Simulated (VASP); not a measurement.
# C20N (a cell with a defect) in VASP: a series of runs, part 3 of 4

VASP 6.6.1. Earlier steps stand in the parts before.

**5. Single point, B3LYP, collinear spin**

File POSCAR:

```
C20N
1.0
    7.1076060000      0.0000000000      0.0000000000
    0.0000000000      7.1076060000      0.0000000000
    0.0000000000      0.0000000000      7.1076060000
C N
60 3
Direct
    0.0004435040     -0.0010165509     -0.0003238876
    0.0028368952      0.2497059556      0.2503855493
    0.2511386543      0.0013717454      0.2503927130
    0.2511646437      0.2496926768      0.0020639845
    0.1263020053      0.1248459789      0.1255297332
    0.1290907950      0.3770552347      0.3777391242
    0.3784914289      0.1276133543      0.3777477542
    0.3785078583      0.3770445250      0.1283182276
    0.0007130826     -0.0007697338      0.4996630848
   -0.0007899240      0.2488046757      0.7493689068
    0.2503104693     -0.0022421342      0.7493504239
    0.2527814553      0.2513264937      0.5056269266
    0.1247870343      0.1233079083      0.6250668292
    0.1243430412      0.3741634016      0.8763420052
    0.3756510817      0.1228970460      0.8763301706
    0.0006956120      0.4989534397     -0.0000678542
   -0.0008000614      0.7486478460      0.2495200017
    0.2527893760      0.5049237080      0.2520046347
    0.2502705204      0.7486666212     -0.0015590215
    0.1247695673      0.6243642978      0.1240096915
    0.1243456291      0.8756235569      0.3748635122
    0.3756116992      0.8756470079      0.1235765188
    0.0005417428      0.4991069773      0.4998145509
    0.0017208723      0.7483026502      0.7489796082
    0.2514848977      0.4936765937      0.7491536422
    0.2515241590      0.7484687247      0.4943736123
    0.1283497413      0.6215441654      0.6222210501
    0.1256170312      0.8735690116      0.8742365239
    0.3763076793      0.6221201186      0.8731274152
    0.3763381238      0.8724323089      0.6228181473
    0.5004147986     -0.0007694769     -0.0000727589
    0.5063777202      0.2513110856      0.2520261086
    0.7501327491     -0.0022416522      0.2495135411
    0.7501059243      0.2488255592     -0.0015594131
    0.6258206018      0.1233126946      0.1240113330
    0.8771299451      0.1228804521      0.3748599528
    0.8770879811      0.3741659561      0.1235781228
    0.5005800530     -0.0009244859      0.4998055200
    0.4951664383      0.2500531062      0.7491532007
    0.7497447155      0.0002305603      0.7489822514
    0.7499430274      0.2500273498      0.4943729216
    0.6230168571      0.1268780892      0.6222276880
    0.6235908543      0.3748863878      0.8731282289
    0.8749995998      0.1241337208      0.8742474878
    0.8739130160      0.3748517004      0.6228210900
    0.5005626729      0.4991159306     -0.0002378154
    0.4951533665      0.7484756939      0.2507192711
    0.7499088894      0.4936812658      0.2507264705
    0.7497587978      0.7482879506      0.0009282661
    0.6229913762      0.6215464629      0.1275649332
    0.6235914339      0.8724437088      0.3755460141
    0.8738876323      0.6221028788      0.3755559803
    0.8750122508      0.8735410595      0.1248414269
    0.5009754149      0.7471660958      0.7478806373
    0.7486617591      0.4995133261      0.7478673426
    0.7486461217      0.7471852264      0.5001951290
    0.6379051034      0.6364400063      0.6371262071
    0.6247771777      0.8751770974      0.8758814016
    0.8766710637      0.6233342634      0.8758717637
    0.8766444102      0.8751809899      0.6240156806
    0.3657451035      0.3642888766      0.6368600386
    0.3657621056      0.6361558450      0.3649750102
    0.6376476617      0.3642652072      0.3649561966
```

File INCAR.step1:

```
SYSTEM = C20N
  PREC = Accurate
  ENCUT = 520
  EDIFF = 1E-5
  ISMEAR = -1
  SIGMA = 0.01
  LREAL = Auto
  LASPH = .TRUE.
  NELM = 150
  ALGO = Normal
  ISIF = 2
  LWAVE = .TRUE.
  LCHARG = .FALSE.
  ISPIN = 2
  MAGMOM = 0 0 0 0 0 0 0 0 0 0 0 0 0 0 0 0 0 0 0 0 0 0 0 0 0 0 0 0 0.01 0.01 0 0 0 0 0 0 0 0 0 0 0 0 0.01 0 0.01 0 0 0 0 0 0.01 0.01 0 -0.01 -0.01 -0.01 0.37 0.03 0.03 0.03 0.02 0.02 0.02
  LORBIT = 11
  NUPDOWN = 1.0
  GGA = PE
  NBANDS = 168
  LUSENCCL = .FALSE.
```

File INCAR.step2:

```
SYSTEM = C20N
  PREC = Accurate
  ENCUT = 520
  EDIFF = 1E-6
  ISMEAR = -1
  SIGMA = 0.01
  LREAL = Auto
  LASPH = .TRUE.
  NELM = 150
  ALGO = Normal
  ISIF = 2
  LWAVE = .FALSE.
  LCHARG = .FALSE.
  ISPIN = 2
  MAGMOM = 0 0 0 0 0 0 0 0 0 0 0 0 0 0 0 0 0 0 0 0 0 0 0 0 0 0 0 0 0.01 0.01 0 0 0 0 0 0 0 0 0 0 0 0 0.01 0 0.01 0 0 0 0 0 0.01 0.01 0 -0.01 -0.01 -0.01 0.37 0.03 0.03 0.03 0.02 0.02 0.02
  LORBIT = 11
  NUPDOWN = 1.0
  GGA = B3
  LHFCALC = .TRUE.
  AEXX = 0.2
  AGGAX = 0.72
  AGGAC = 0.81
  ALDAC = 0.19
  PRECFOCK = Fast
  ISTART = 1
  NBANDS = 168
  LUSENCCL = .FALSE.
```

File KPOINTS:

```
Automatic mesh
0
G
  1 1 1
  0 0 0
```

Potentials or basis: VASP PAW PBE potentials, release 64 (C, N).

Started as:

```
cat potpaw_PBE.64/C/POTCAR potpaw_PBE.64/N/POTCAR > POTCAR
cp INCAR.step1 INCAR
mpirun -np 1 vasp_gam > vasp.out
cp INCAR.step2 INCAR
mpirun -np 1 vasp_gam > vasp.out
```

OUTCAR:

```text
SYSTEM = C20N
   PREC = Accurate
   ENCUT = 520
   EDIFF = 1E-6
   ISMEAR = -1
   LREAL = Auto
   LASPH = .TRUE.
   NELM = 150
   ISIF = 2
   ISPIN = 2
   LORBIT = 11
   NUPDOWN = 1.0
   GGA = B3
   LHFCALC = .TRUE.
   AEXX = 0.2
   PRECFOCK = Fast
   ISTART = 1

 ion  position               nearest neighbor table
   1  0.000  0.999  1.000-  44 1.54  28 1.54  53 1.54   5 1.55
   2  0.003  0.250  0.250-   5 1.53  36 1.55  37 1.55   6 1.56
   3  0.251  0.001  0.250-   5 1.53  21 1.55  22 1.55   7 1.56
   4  0.251  0.250  0.002-   5 1.53  14 1.55  15 1.55   8 1.56
   5  0.126  0.125  0.126-   3 1.53   4 1.53   2 1.53   1 1.55
   6  0.129  0.377  0.378-  23 1.53  18 1.55  12 1.55   2 1.56
[... 48 lines left out ...]
  55  0.749  0.500  0.748-  57 1.48  43 1.54  45 1.54  59 1.56
  56  0.749  0.747  0.500-  57 1.48  51 1.54  52 1.54  60 1.56
  57  0.638  0.636  0.637-  54 1.48  56 1.48  55 1.48
  58  0.625  0.875  0.876-  31 1.53  49 1.55  40 1.55  54 1.56
  59  0.877  0.623  0.876-  16 1.53  24 1.55  49 1.55  55 1.56
  60  0.877  0.875  0.624-   9 1.53  40 1.55  24 1.55  56 1.56
  61  0.366  0.364  0.637-  25 1.46  39 1.46  12 1.47
  62  0.366  0.636  0.365-  26 1.46  47 1.46  18 1.47
  63  0.638  0.364  0.365-  48 1.46  41 1.46  32 1.47

  LATTYP: Found a simple cubic cell.
 ALAT       =     7.1076060000

  Lattice vectors:

 A1 = (   7.1076060000,   0.0000000000,   0.0000000000)
 A2 = (   0.0000000000,   7.1076060000,   0.0000000000)
 A3 = (   0.0000000000,   0.0000000000,   7.1076060000)

Analysis of symmetry for initial positions (statically):
=====================================================================
 Subroutine PRICEL returns:
 Original cell was already a primitive cell.

 Routine SETGRP: Setting up the symmetry group for a
 simple cubic supercell.

 Subroutine GETGRP returns: Found  1 space group operations
 (whereof  1 operations were pure point group operations)
 out of a pool of 48 trial point group operations.

[... 298 lines left out ...]
      6     -11.7634      1.00000
[... 131 lines left out ...]
    138      15.7575      0.00000
    139      15.7838      0.00000
 Fermi energy:         9.5103317418

 spin component 2

 k-point     1 :       0.0000    0.0000    0.0000
  band No.  band energies     occupation
      1     -14.3864      1.00000
      2     -12.6576      1.00000
      3     -12.6571      1.00000
      4     -12.1684      1.00000
      5     -11.7528      1.00000
      6     -11.7527      1.00000
[... 131 lines left out ...]
    138      15.7663      0.00000
    139      15.8122      0.00000
 [bands above 139 left out]

------------------------ aborting loop because EDIFF is reached ----------------------------------------

  FORCE on cell =-STRESS in cart. coord.  units (eV):
  Direction    XX          YY          ZZ          XY          YZ          ZX
  --------------------------------------------------------------------------------------
  -------------------------------------------------------------------------------------
  Total       14.1886729     14.1980945     14.1823534     -2.8026826     -2.8287779     -2.7889952
  in kB       63.3114592     63.3534994     63.2832609    -12.5058861    -12.6223263    -12.4448112
  external PRESSURE =      63.3160731 kB  Pullay stress =       0.0000000 kB

 VOLUME and BASIS-vectors are now :
 -----------------------------------------------------------------------------
  energy-cutoff  :      520.00
  volume of cell :      359.06
      direct lattice vectors                 reciprocal lattice vectors
     7.107606000  0.000000000  0.000000000     0.140694349  0.000000000  0.000000000
     0.000000000  7.107606000  0.000000000     0.000000000  0.140694349  0.000000000
     0.000000000  0.000000000  7.107606000     0.000000000  0.000000000  0.140694349

 POSITION                                       TOTAL-FORCE (eV/Angst)
 -----------------------------------------------------------------------------------
      0.00315      7.10038      7.10530        -0.001929      0.014723      0.008782
      0.02016      1.77481      1.77964         0.007383     -0.025392     -0.020414
      1.78499      0.00975      1.77969        -0.016025     -0.000729     -0.020314
      1.78518      1.77472      0.01467        -0.016918     -0.023173      0.001877
      0.89770      0.88736      0.89222         0.001604      0.007782      0.004755
      0.91753      2.67996      2.68482        -0.002604      0.001144      0.004251
[... 55 lines left out ...]
      2.59969      4.52155      2.59410         0.006610     -0.034870      0.003211
      4.53215      2.58905      2.59396        -0.040005      0.001949      0.009515
 -----------------------------------------------------------------------------------
    total drift:                               -0.081134      0.107753      0.020207

  FREE ENERGIE OF THE ION-ELECTRON SYSTEM (eV)
  ---------------------------------------------------
  free  energy   TOTEN  =      -627.1761343452 eV

  energy  without entropy=     -627.1761343452  energy(sigma->0) =     -627.17613435

 total charge

# of ion       s       p       d       tot
------------------------------------------
    1        0.825   1.773   0.000   2.597
    2        0.825   1.766   0.000   2.591
    3        0.825   1.766   0.000   2.591
    4        0.825   1.766   0.000   2.591
    5        0.829   1.786   0.000   2.615
    6        0.825   1.768   0.000   2.594
[... 55 lines left out ...]
   62        1.203   2.749   0.000   3.952
   63        1.203   2.749   0.000   3.952
--------------------------------------------------
tot         53.216 114.560   0.000 167.776

 magnetization (x)

# of ion       s       p       d       tot
------------------------------------------
    1       -0.000   0.000   0.000   0.000
    2        0.000   0.000   0.000   0.000
    3        0.000   0.000   0.000   0.000
    4        0.000   0.000   0.000   0.000
    5        0.000   0.001   0.000   0.001
    6        0.000   0.001   0.000   0.001
[... 55 lines left out ...]
   62        0.003   0.020   0.000   0.023
   63        0.003   0.020   0.000   0.023
--------------------------------------------------
tot          0.064   0.587   0.000   0.651
```

It took 6.6 min on 1 × NVIDIA H100 80GB with 1 thread of AMD EPYC 7R13 (Zen 3), shared host; peak memory 1.4 GiB.

What came out:

```
Free energy                                           : -627.1761 eV
Pressure                                              : 6.3 GPa
Largest force                                         : 0.144 eV/Å
Net moment                                            : 1.00 μB per cell
Site moments                                          : C +0.00, +0.01, -0.00, -0.02, +0.45, +0.04 (each value once); N +0.02 μB
Valence electrons inside the program's atomic spheres : C 2.60, 2.59, 2.62, 2.63, 2.56, 2.61 (each value once); N 3.95
```

Forces on the atoms (eV/Å):
```
C   -0.002  0.015  0.009
C    0.007 -0.025 -0.020
C   -0.016 -0.001 -0.020
C   -0.017 -0.023  0.002
C    0.002  0.008  0.005
C   -0.003  0.001  0.004
C    0.004  0.001 -0.002
C    0.001 -0.002  0.001
C   -0.006  0.007  0.017
C    0.015 -0.014  0.027
C   -0.013  0.008  0.031
C   -0.064 -0.063 -0.074
C   -0.001  0.000 -0.040
C    0.016  0.001 -0.034
C    0.002  0.017 -0.036
C   -0.007  0.025  0.002
C    0.017  0.031 -0.015
C   -0.058 -0.071 -0.053
C   -0.007  0.028  0.010
C    0.000 -0.041 -0.003
C    0.016 -0.030  0.003
C    0.008 -0.033  0.010
C    0.030  0.012  0.001
C    0.024  0.031  0.031
C   -0.063  0.101  0.081
C   -0.066  0.074  0.096
C   -0.018 -0.003  0.001
C    0.006 -0.018 -0.019
C    0.010 -0.027 -0.027
C    0.012 -0.030 -0.025
C    0.010  0.010  0.005
C   -0.070 -0.062 -0.068
C    0.035  0.006 -0.014
C    0.037 -0.017  0.011
C   -0.036 -0.001  0.002
C   -0.042  0.022  0.006
C   -0.035  0.005  0.017
C   -0.006  0.046  0.005
C    0.089 -0.064  0.074
C    0.037  0.024  0.034
C    0.079 -0.062  0.089
C   -0.002 -0.029 -0.002
C   -0.024  0.004 -0.028
C   -0.018  0.003 -0.019
C   -0.028  0.012 -0.024
C   -0.003  0.011  0.042
C    0.091  0.073 -0.064
C    0.081  0.091 -0.067
C    0.034  0.031  0.025
C    0.003 -0.007 -0.025
C   -0.020 -0.029  0.013
C   -0.021 -0.023  0.008
C   -0.020 -0.019  0.004
C   -0.037  0.089  0.087
C    0.084 -0.043  0.090
C    0.089  0.085 -0.038
C   -0.007 -0.008 -0.006
C   -0.028 -0.037 -0.035
C   -0.041 -0.031 -0.037
C   -0.036 -0.030 -0.028
N    0.006  0.002 -0.037
N    0.007 -0.035  0.003
N   -0.040  0.002  0.010
```

Caveat: the k points lie up to 0.88 Å⁻¹ apart, too coarse for converged energies, forces and pressures; the PAW data sets were made with another functional, which shifts forces and pressure a little; the total moment is fixed, so each spin has its own Fermi level and the state may be an excited one.

**6. Single point, B3LYP, collinear spin**

File POSCAR:

```
C20N
1.0
    7.1076060000      0.0000000000      0.0000000000
    0.0000000000      7.1076060000      0.0000000000
    0.0000000000      0.0000000000      7.1076060000
C N
60 3
Direct
    0.0004586677     -0.0010062332     -0.0003130466
    0.0024089121      0.2497892890      0.2504821041
    0.2512537594      0.0009439474      0.2504824711
    0.2512541984      0.2497889412      0.0016371647
    0.1257970614      0.1243322250      0.1250253486
    0.1283745313      0.3766683769      0.3773614241
    0.3781331645      0.1269093846      0.3773615770
    0.3781332943      0.3766682853      0.1276026981
    0.0015242659      0.0000593942      0.5003992578
   -0.0007397922      0.2495375587      0.7490359469
    0.2510027222     -0.0022046764      0.7490360640
    0.2524498328      0.2509849014      0.5051664583
    0.1242593991      0.1227942712      0.6245647827
    0.1242683711      0.3740473968      0.8758597810
    0.3755126642      0.1228030600      0.8758600077
    0.0015244295      0.4997060305      0.0007522619
   -0.0007397159      0.7483427026      0.2502307762
    0.2524499413      0.5044732688      0.2516780761
    0.2510026110      0.7483428190     -0.0015114594
    0.1242593356      0.6238714709      0.1234875812
    0.1242680249      0.8751665677      0.3747408456
    0.3755123040      0.8751666199      0.1234967210
    0.0001669039      0.4994755113      0.5001685731
    0.0022040479      0.7487481971      0.7494409449
    0.2527139355      0.4948055119      0.7481795253
    0.2527142356      0.7474864564      0.4954987288
    0.1283746111      0.6214683529      0.6221613849
    0.1258742135      0.8732844254      0.8739775436
    0.3775714760      0.6224423943      0.8723853153
    0.3775716971      0.8716919404      0.6231358880
    0.5011709354      0.0000591649      0.0007528026
    0.5059381039      0.2509848358      0.2516780970
    0.7498077965     -0.0022047284      0.2502308831
    0.7498076469      0.2495376361     -0.0015115470
    0.6253364608      0.1227943424      0.1234875990
    0.8766317397      0.1228033486      0.3747406006
    0.8766316818      0.3740476391      0.1234961030
    0.5009403492     -0.0012981301      0.5001687314
    0.4962705232      0.2512490854      0.7481795601
    0.7502126633      0.0007388955      0.7494414065
    0.7489512341      0.2512488924      0.4954986624
    0.6229332217      0.1269094553      0.6221615278
    0.6239075421      0.3761067195      0.8723851437
    0.8747492076      0.1244091717      0.8739775601
    0.8731571472      0.3761064794      0.6231354640
    0.5009404426      0.4994754432     -0.0006049447
    0.4962705511      0.7474863474      0.2519422177
    0.7489513478      0.4948054782      0.2519421490
    0.7502131448      0.7487477538      0.0014321354
    0.6229332541      0.6214682887      0.1276027082
    0.6239073964      0.8716920843      0.3767997607
    0.8731569156      0.6224425126      0.3767997936
    0.8747492947      0.8732842758      0.1251024099
    0.5050498371      0.7474729394      0.7481663860
    0.7489381612      0.5035848042      0.7481660551
    0.7489380575      0.7474731672      0.5042779913
    0.6352961801      0.6338310976      0.6345242782
    0.6247377110      0.8756119052      0.8763055105
    0.8770772094      0.6232728712      0.8763049637
    0.8770768448      0.8756122091      0.6239660591
    0.3630612657      0.3615962636      0.6365289560
    0.3630615412      0.6358356832      0.3622896816
    0.6373007264      0.3615962135      0.3622893559
```

File INCAR.step1:

```
SYSTEM = C20N
  PREC = Accurate
  ENCUT = 520
  EDIFF = 1E-5
  ISMEAR = -1
  SIGMA = 0.01
  LREAL = Auto
  LASPH = .True.
  NELM = 150
  ALGO = Normal
  ISIF = 2
  LWAVE = .True.
  LCHARG = .False.
  ISPIN = 2
  MAGMOM = 0 0 0 0 0.01 0.01 0.01 0.01 0.01 0 0 0 0.01 0.02 0.02 0.01 0 0 0 0.01 0.02 0.02 0 0 0 0 0.01 0.01 0.01 0.01 0.01 0 0 0 0.01 0.02 0.02 0 0 0 0 0.01 0.01 0.01 0.01 0 0 0 0 0.01 0.01 0.01 0.01 0.01 0.01 0.01 0.01 0.01 0.01 0.01 0.1 0.1 0.1
  LORBIT = 11
  NUPDOWN = 1.0
  GGA = PE
  NBANDS = 168
  LUSENCCL = .False.
```

File INCAR.step2:

```
SYSTEM = C20N
  PREC = Accurate
  ENCUT = 520
  EDIFF = 1E-6
  ISMEAR = -1
  SIGMA = 0.01
  LREAL = Auto
  LASPH = .True.
  NELM = 150
  ALGO = Normal
  ISIF = 2
  LWAVE = .False.
  LCHARG = .False.
  ISPIN = 2
  MAGMOM = 0 0 0 0 0.01 0.01 0.01 0.01 0.01 0 0 0 0.01 0.02 0.02 0.01 0 0 0 0.01 0.02 0.02 0 0 0 0 0.01 0.01 0.01 0.01 0.01 0 0 0 0.01 0.02 0.02 0 0 0 0 0.01 0.01 0.01 0.01 0 0 0 0 0.01 0.01 0.01 0.01 0.01 0.01 0.01 0.01 0.01 0.01 0.01 0.1 0.1 0.1
  LORBIT = 11
  NUPDOWN = 1.0
  GGA = B3
  LHFCALC = .True.
  AEXX = 0.2
  AGGAX = 0.72
  AGGAC = 0.81
  ALDAC = 0.19
  PRECFOCK = Fast
  ISTART = 1
  NBANDS = 168
  LUSENCCL = .False.
```

File KPOINTS:

```
Automatic mesh
0
Gamma
  1 1 1
  0 0 0
```

Potentials or basis: VASP PAW PBE potentials, release 64 (C, N).

Started as:

```
cat potpaw_PBE.64/C/POTCAR potpaw_PBE.64/N/POTCAR > POTCAR
cp INCAR.step1 INCAR
mpirun -np 1 vasp_gam > vasp.out
cp INCAR.step2 INCAR
mpirun -np 1 vasp_gam > vasp.out
```

It took 7.1 min on 1 × NVIDIA H100 80GB with 1 thread of AMD EPYC 7R13 (Zen 3), shared host; peak memory 1.4 GiB.

The run converged. Its results:

- Free energy: -627.0216 eV
- Pressure: 6.5 GPa
- Largest force: 1.334 eV/Å
- Net moment: 1.00 μB per cell
- Site moments: C +0.00, +0.01, -0.00, -0.01, +0.45, +0.03 (each value once); N +0.03 μB
- Valence electrons inside the program's atomic spheres: C 2.60, 2.59, 2.61, 2.63, 2.56, 2.62 (each value once); N 3.97

Forces on the atoms (eV/Å):
```
C   -0.052 -0.052 -0.052
C   -0.069 -0.138 -0.138
C   -0.138 -0.069 -0.138
C   -0.138 -0.138 -0.069
C    0.160  0.160  0.160
C    0.058  0.085  0.085
C    0.085  0.058  0.085
C    0.085  0.085  0.058
C   -0.398 -0.398 -0.424
C   -0.133 -0.128  0.077
C   -0.128 -0.133  0.077
C   -0.281 -0.281 -0.143
C    0.204  0.204  0.084
C    0.210  0.322  0.096
C    0.322  0.210  0.096
C   -0.398 -0.424 -0.398
C   -0.133  0.077 -0.128
C   -0.281 -0.143 -0.281
C   -0.128  0.077 -0.133
C    0.204  0.084  0.204
C    0.210  0.096  0.322
C    0.322  0.096  0.210
C    0.100 -0.132 -0.132
C    0.026 -0.044 -0.044
C   -0.451 -0.367  0.204
C   -0.451  0.204 -0.367
C    0.114  0.080  0.080
C    0.124  0.112  0.112
C    0.065  0.008  0.085
C    0.065  0.085  0.008
C   -0.424 -0.398 -0.398
C   -0.143 -0.281 -0.281
C    0.077 -0.133 -0.128
C    0.077 -0.128 -0.133
C    0.084  0.204  0.204
C    0.096  0.210  0.322
C    0.096  0.322  0.210
C   -0.132  0.100 -0.132
C   -0.367 -0.451  0.204
C   -0.044  0.026 -0.044
C    0.204 -0.451 -0.367
C    0.080  0.114  0.080
C    0.008  0.065  0.085
C    0.112  0.124  0.112
C    0.085  0.065  0.008
C   -0.132 -0.132  0.100
C   -0.367  0.204 -0.451
C    0.204 -0.367 -0.451
C   -0.044 -0.044  0.026
C    0.080  0.080  0.114
C    0.008  0.085  0.065
C    0.085  0.008  0.065
C    0.112  0.112  0.124
C   -1.332  0.061  0.061
C    0.061 -1.332  0.061
C    0.061  0.061 -1.332
C    0.557  0.557  0.557
C    0.465 -0.064 -0.064
C   -0.064  0.465 -0.064
C   -0.064 -0.064  0.465
N    0.645  0.645  0.092
N    0.645  0.092  0.645
N    0.092  0.645  0.645
```

Stress tensor (GPa, compression positive):
```
 6.50 -1.00 -1.00
-1.00  6.50 -1.00
-1.00 -1.00  6.50
```

Caveat: the k points lie up to 0.88 Å⁻¹ apart, too coarse for converged energies, forces and pressures; the PAW data sets were made with another functional, which shifts forces and pressure a little; the total moment is fixed, so each spin has its own Fermi level and the state may be an excited one.

(Continued in part 4 of 4.)
